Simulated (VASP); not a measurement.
# ReB2 in VASP: a series of runs, part 2 of 2

VASP 6.6.1. Earlier steps stand in the parts before.

### Step 3. Single point, PBE

This run uses another cell than the first one, of 9.37 Å³/atom.

Contents of INCAR:

```
SYSTEM = ReB2
PREC = Accurate ; ENCUT = 520
EDIFF = 1E-7 ; ISMEAR = 0
SIGMA = 0.1 ; LREAL = .FALSE.
LASPH = .TRUE. ; NELM = 100
ALGO = Normal ; ISIF = 2
LWAVE = .FALSE. ; LCHARG = .FALSE.
GGA = PE ; NBANDS = 38
ISYM = 0
```

Contents of KPOINTS:

```
regular mesh
0
G
  3 3 3
  0 0 0
```

Contents of POSCAR:

```
ReB2
1.0
    4.1027076581     -0.4618712207      0.0693878512
   -0.4495561722      5.1448934523      0.4444695204
    0.0080695585      0.3951206267      5.4170667540
Re B
4 8
Direct
    0.1756287576      0.0744326296      0.9401748387
    0.5846736077      0.7223896377      0.1098178681
    0.9409884085      0.0670357194      0.4399896972
    0.0783341237      0.6001257411      0.7617976122
    0.9067067773      0.4217218813      0.1760904772
    0.2381284378      0.4845079870      0.4016020721
    0.0747694337      0.7463637509      0.2469072197
    0.6978151126      0.1582178624      0.8005654180
    0.5686457905      0.6928308658      0.5509100665
    0.4229218710      0.9969145727      0.5917991431
    0.4737139175      0.2502639924      0.2712166243
    0.5363371355      0.4484546359      0.8328178624
```

Potentials or basis: VASP PAW PBE potentials, release 64 (Re, B).

Started as:

```bash
$ cat potpaw_PBE.64/Re/POTCAR potpaw_PBE.64/B/POTCAR > POTCAR
$ mpirun -np 1 vasp_std > vasp.out
```

OUTCAR:

```text
SYSTEM = ReB2
   PREC = Accurate
   ENCUT = 520
   EDIFF = 1E-7
   ISMEAR = 0
   LREAL = .FALSE.
   LASPH = .TRUE.
   NELM = 100
   ISIF = 2
   GGA = PE
   ISYM = 0

 ion  position               nearest neighbor table
   1  0.176  0.074  0.940-   7 2.16  12 2.19   8 2.22   8 2.22  10 2.27  11 2.39   4 2.74   5 2.76
                             2 2.78   2 2.80   4 2.85   3 2.87   3 2.90
   2  0.585  0.722  0.110-   7 2.15   6 2.17  12 2.21   5 2.23   7 2.26   9 2.38  11 2.42   8 2.55
                             1 2.78   1 2.80   4 2.88   3 2.93   4 2.99
   3  0.941  0.067  0.440-   5 2.17   9 2.22  10 2.23  10 2.23   6 2.25   7 2.25  11 2.33   8 2.35
                            11 2.44   1 2.87   1 2.90   4 2.91   2 2.93
   4  0.078  0.600  0.762-  12 2.20  12 2.23   9 2.25   6 2.26  10 2.31   5 2.34   8 2.49   9 2.50
                             1 2.74   7 2.78   1 2.85   2 2.88   3 2.91   2 2.99
   5  0.907  0.422  0.176-   7 1.79   6 1.86  11 1.86   3 2.17   2 2.23   4 2.34   1 2.76
   6  0.238  0.485  0.402-   7 1.74   9 1.85   5 1.86  11 1.91   2 2.17   3 2.25   4 2.26
   7  0.075  0.746  0.247-   6 1.74   5 1.79   2 2.15   1 2.16   3 2.25   2 2.26   4 2.78
   8  0.698  0.158  0.801-  12 1.79  10 1.80   1 2.22   1 2.22   3 2.35   4 2.49   2 2.55
   9  0.569  0.693  0.551-  12 1.81  10 1.84   6 1.85   3 2.22   4 2.25   2 2.38   4 2.50
  10  0.423  0.997  0.592-   8 1.80   9 1.84  11 1.99   3 2.23   3 2.23   1 2.27   4 2.31
  11  0.474  0.250  0.271-   5 1.86   6 1.91  10 1.99   3 2.33   1 2.39   2 2.42   3 2.44
  12  0.536  0.448  0.833-   8 1.79   9 1.81   1 2.19   4 2.20   2 2.21   4 2.23

IMPORTANT INFORMATION: All symmetrisations will be switched off!
NOSYMM: (Re-)initialisation of all symmetry stuff for point group C_1.

----------------------------------------------------------------------------------------

                                     Primitive cell

  volume of cell :     112.4813

  direct lattice vectors                    reciprocal lattice vectors
     4.102707658 -0.461871221  0.069387851     0.246215364  0.021682391 -0.001948289
    -0.449556172  5.144893452  0.444469520     0.022487337  0.197580318 -0.014444999
     0.008069559  0.395120627  5.417066754    -0.004998884 -0.016489168  0.185811915

  length of vectors
[... 129 lines left out ...]
 number of electron      51.9999999 magnetization

 Free energy of the ion-electron system (eV)
  ---------------------------------------------------
  ext. energy  EPLUGINS =         0.00000000
  ---------------------------------------------------
  free energy    TOTEN  =      -103.41375445 eV

  energy without entropy =     -103.39901937  energy(sigma->0) =     -103.40638691

 E-fermi :   7.9342     XC(G=0): -12.9875

 val. band max:        7.9194854685   @ k =   0.3333  -0.3333   0.3333
 cond. band min:       8.0253410704   @ k =   0.3333   0.3333  -0.0000
 fundamental gap:      0.1058556019
 Fermi energy:         7.9342087666

 k-point     1 :       0.0000    0.0000    0.0000
  band No.  band energies     occupation
      1      -6.3010      2.00000
      2      -3.2728      2.00000
      3      -2.0277      2.00000
      4      -1.7697      2.00000
      5      -0.7446      2.00000
      6       0.3082      2.00000
[... 563 lines left out ...]
     37      12.8644      0.00000
     38      13.5638      0.00000

------------------------ aborting loop because EDIFF is reached ----------------------------------------

  FORCE on cell =-STRESS in cart. coord.  units (eV):
  Direction    XX          YY          ZZ          XY          YZ          ZX
  --------------------------------------------------------------------------------------
  -------------------------------------------------------------------------------------
  Total        0.9038104      0.7305242      0.5463063      0.0717737     -0.0740306     -0.1242903
  in kB       12.8738309     10.4055504      7.7815590      1.0223407     -1.0544883     -1.7703848
  external PRESSURE =      10.3536468 kB  Pullay stress =       0.0000000 kB

 VOLUME and BASIS-vectors are now :
 -----------------------------------------------------------------------------
  energy-cutoff  :      520.00
  volume of cell :      112.48
      direct lattice vectors                 reciprocal lattice vectors
     4.102707658 -0.461871221  0.069387851     0.246215364  0.021682391 -0.001948289
    -0.449556172  5.144893452  0.444469520     0.022487337  0.197580318 -0.014444999
     0.008069559  0.395120627  5.417066754    -0.004998884 -0.016489168  0.185811915

 POSITION                                       TOTAL-FORCE (eV/Angst)
 -----------------------------------------------------------------------------------
      0.69468      0.67331      5.13826        -0.016853     -0.019244     -0.040628
      2.07488      3.48997      0.95654        -0.002223      0.064101      0.007029
      3.83401      0.08413      2.47854        -0.024187     -0.009770      0.012973
      0.05774      3.35240      4.39888        -0.033529      0.024872      0.009536
      3.53179      1.82051      1.20425        -0.001352     -0.007297      0.004319
      0.76240      2.54144      2.40738        -0.015690     -0.006631     -0.001133
     -0.02678      3.90299      1.67444         0.004981     -0.029664      0.045079
      2.79826      0.80803      4.45546         0.000669      0.032318     -0.003669
      2.02597      3.51958      3.33172         0.018136     -0.026084      0.000195
      1.29173      5.16752      3.67826         0.013551      0.001861     -0.006715
      1.83319      1.17595      1.61330         0.032083      0.001737     -0.018708
      2.00555      2.38860      4.74797         0.024414     -0.026199     -0.008277
 -----------------------------------------------------------------------------------
    total drift:                               -0.000059      0.000427      0.000049

  FREE ENERGIE OF THE ION-ELECTRON SYSTEM (eV)
  ---------------------------------------------------
  free  energy   TOTEN  =      -103.4137544494 eV

  energy  without entropy=     -103.3990193697  energy(sigma->0) =     -103.40638691
```

stdout:

```text
POSCAR found type information on POSCAR ReB
 POSCAR found :  2 types and      12 ions
 scaLAPACK will be used
 LDA part: xc-table for (Slater+PW92), standard interpolation
 POSCAR, INCAR and KPOINTS ok, starting setup
 FFT: planning ... GRIDC
 FFT: planning ... GRID_SOFT
 FFT: planning ... GRID
 WAVECAR not read
 entering main loop
```

It took 97 s on 1 thread of Intel Xeon Platinum 8375C at 2.90GHz (Ice Lake), shared host; peak memory 0.23 GiB.

Results:

```
Free energy            : -103.4138 eV
Pressure               : 1.0 GPa
Largest force          : 0.065 eV/Å
Band gap on the k mesh : zero (bands 26 and 27 overlap by 0.03 eV)
```

Forces in eV/Å, atoms in the order of the input:
```
Re  -0.017 -0.019 -0.041
Re  -0.002  0.064  0.007
Re  -0.024 -0.010  0.013
Re  -0.034  0.025  0.010
B   -0.001 -0.007  0.004
B   -0.016 -0.007 -0.001
B    0.005 -0.030  0.045
B    0.001  0.032 -0.004
B    0.018 -0.026  0.000
B    0.014  0.002 -0.007
B    0.032  0.002 -0.019
B    0.024 -0.026 -0.008
```

Stress tensor (GPa, compression positive):
```
 1.29  0.10 -0.18
 0.10  1.04 -0.11
-0.18 -0.11  0.78
```

Levels at points of the mesh, in eV from the Fermi level:
```csv
k point,band 23,band 24,band 25,band 26,band 27,band 28,band 29,band 30
"(0.00, 0.00, 0.00)",-2.20,-1.63,-0.91,-0.07,0.78,1.18,1.80,1.97
```

Caveat: the k points lie up to 0.52 Å⁻¹ apart; spin-orbit coupling is left out, which moves the levels of the heavy elements.

### Step 4. Relaxation of cell and atoms, PBE

This run uses another cell than the first one, of 10.63 Å³/atom.

Contents of INCAR:

```
PREC = Accurate
ENCUT = 600
EDIFF = 1E-7
ISMEAR = 0
SIGMA = 0.1
LREAL = F
LASPH = T
NELM = 100
ALGO = Normal
ISIF = 3
LWAVE = F
LCHARG = F
GGA = PE
IBRION = 2
NSW = 90
EDIFFG = -0.04
ISYM = 0
```

Contents of KPOINTS:

```
Automatic mesh
0
Gamma
  3 3 3
```

Contents of POSCAR:

```
ReB2
1.0
    4.8783020000     -0.2848680000      0.2164230000
   -0.2848680000      5.2279000000      0.3005400000
    0.2164230000      0.3005400000      5.0452180000
Re B
4 8
Direct
    0.1628197509      0.0899195847      0.9343874583
    0.6328807773      0.8791650037      0.0192387447
    0.9394065082      0.0435473268      0.4456637308
    0.0059488128      0.5905736044      0.8003981095
    0.7603795291      0.4472789336      0.2838704615
    0.3036141480      0.3973334095      0.5009207633
    0.2388462774      0.6761385402      0.3033240730
    0.6106510238      0.2472126364      0.6915701156
    0.6103273293      0.6518823623      0.4986380488
    0.4469218081      0.9282064559      0.5383448587
    0.5148555571      0.1922585764      0.2946090255
    0.4720118514      0.5197428425      0.8127235097
```

Started as:

```bash
$ cat potpaw_PBE.64/Re/POTCAR potpaw_PBE.64/B/POTCAR > POTCAR
$ mpirun -np 1 vasp_std > vasp.out
```

Wall time 45 min (1 thread of Intel Xeon Platinum 8375C at 2.90GHz (Ice Lake), shared host); peak memory 0.29 GiB.

It converged, with:

| Property | Result |
| --- | --- |
| Free energy | -103.4277 eV |
| Relaxed volume | 9.40 Å³/atom |
| Relaxed cell | a = 4.135 Å, b = 5.191 Å, c = 5.431 Å, α = 80.93°, β = 89.47°, γ = 101.29° |
| Space group after relaxing (to 0.1 Å) | P1 (No. 1) |
| Energy gained by relaxing | 835.5 meV/atom |
| Ionic steps | 42 |
| Pressure after relaxing | 0.1 GPa |
| Largest force after relaxing | 0.036 eV/Å |
| Band gap on the k mesh | zero (bands 26 and 27 overlap by 0.03 eV) |

Forces in eV/Å, atoms in the order of the input:
```
Re  -0.002 -0.011  0.025
Re  -0.013  0.005 -0.012
Re  -0.006  0.007 -0.011
Re   0.006  0.013  0.003
B    0.007  0.019  0.008
B   -0.002 -0.011 -0.006
B   -0.028  0.010  0.001
B    0.020  0.008 -0.017
B   -0.004  0.005  0.018
B   -0.007 -0.007 -0.015
B    0.016 -0.030 -0.010
B    0.012 -0.009  0.018
```

The path:
```tsv
step	energy change (eV)	largest force (eV/Å)	pressure (GPa)	volume (Å³)
1	0.0000	2.5018	-23.23	127.54
3	-1.7010	2.5119	7.42	111.99
5	-3.1880	2.5583	12.06	109.44
7	-3.8964	1.4202	-7.84	116.12
9	-4.8211	2.6388	6.35	111.01
11	-5.3086	2.4109	4.31	111.90
13	-5.7521	0.8959	-7.55	115.50
15	-6.0290	1.3904	4.16	111.25
17	-6.4646	1.7404	7.28	110.52
19	-6.9123	1.9038	-5.26	115.43
21	-7.4533	2.3319	3.92	112.48
23	-8.1274	2.0486	0.27	113.62
25	-8.8492	2.0923	-2.43	114.44
27	-9.5894	1.5916	3.52	111.96
29	-9.7985	0.8708	-3.56	113.99
31	-9.9173	0.5625	3.09	111.54
33	-9.9798	0.4841	-0.81	112.69
35	-10.0082	0.2441	0.85	112.28
37	-10.0186	0.1589	-0.69	112.92
39	-10.0236	0.1134	0.65	112.57
41	-10.0258	0.0728	-0.18	112.87
42	-10.0265	0.0359	0.05	112.80
```

Final structure:
```
CELL_PARAMETERS angstrom
4.11030 -0.45216 0.03935
-0.46010 5.14855 0.47283
0.03925 0.36955 5.41859
ATOMIC_POSITIONS crystal
Re 0.17551 0.07420 0.93982
Re 0.58531 0.72311 0.10976
Re 0.94106 0.06699 0.44010
Re 0.07814 0.60006 0.76176
B 0.90562 0.42149 0.17622
B 0.23810 0.48435 0.40138
B 0.07542 0.74583 0.24733
B 0.69755 0.15833 0.80096
B 0.56901 0.69262 0.55063
B 0.42334 0.99672 0.59198
B 0.47344 0.25121 0.27107
B 0.53617 0.44835 0.83266
```

Levels at points of the mesh, in eV from the Fermi level:
```csv
k point,band 24,band 25,band 26,band 27,band 28,band 29
"(0.00, 0.00, 0.00)",-1.62,-0.91,-0.08,0.78,1.18,1.78
```

Caveat: the k points lie up to 0.52 Å⁻¹ apart in the final cell; a cell axis changed by over 15 % at a fixed basis, so the end point is rough; spin-orbit coupling is left out, which moves the levels of the heavy elements.

### Step 5. Summary

| task | cell | cutoff (eV) | gap on the mesh (eV) | pressure (GPa) | largest force (eV/Å) |
| --- | --- | --- | --- | --- | --- |
| single point | a = 4.081, b = 5.068, c = 5.609 Å, angles 90.7, 89.5, 102.7°, 12 atoms, atomic positions A | 520 | 0.11 | 1.1 | 0.08 |
| single point | a = 4.129, b = 5.184, c = 5.431 Å, angles 80.9, 89.4, 101.3°, 12 atoms, atomic positions B | 520 | none | 1.0 | 0.06 |
| relaxation of cell and atoms | relaxed from a = 4.891, b = 5.244, c = 5.059 Å, angles 83.5, 85.2, 96.3°, 12 atoms, atomic positions C | 600 | none | 0.1 | 0.04 |

Alike in all rows: level PBE; potentials or basis VASP PAW PBE potentials, release 64 (Re, B); no spin polarisation; k mesh 3 × 3 × 3; smearing gaussian 0.1 eV.

Caveats: all runs use coarse meshes; spin-orbit coupling is left out, which moves the levels of the heavy elements; a cell axis changed by over 15 % at a fixed basis, so the end point is rough (at least some runs).

Total energies depend on the potentials used, so only differences within one code and one set of settings carry meaning.

The gap in the log of VASP goes by the Fermi energy; the results here count the filled bands.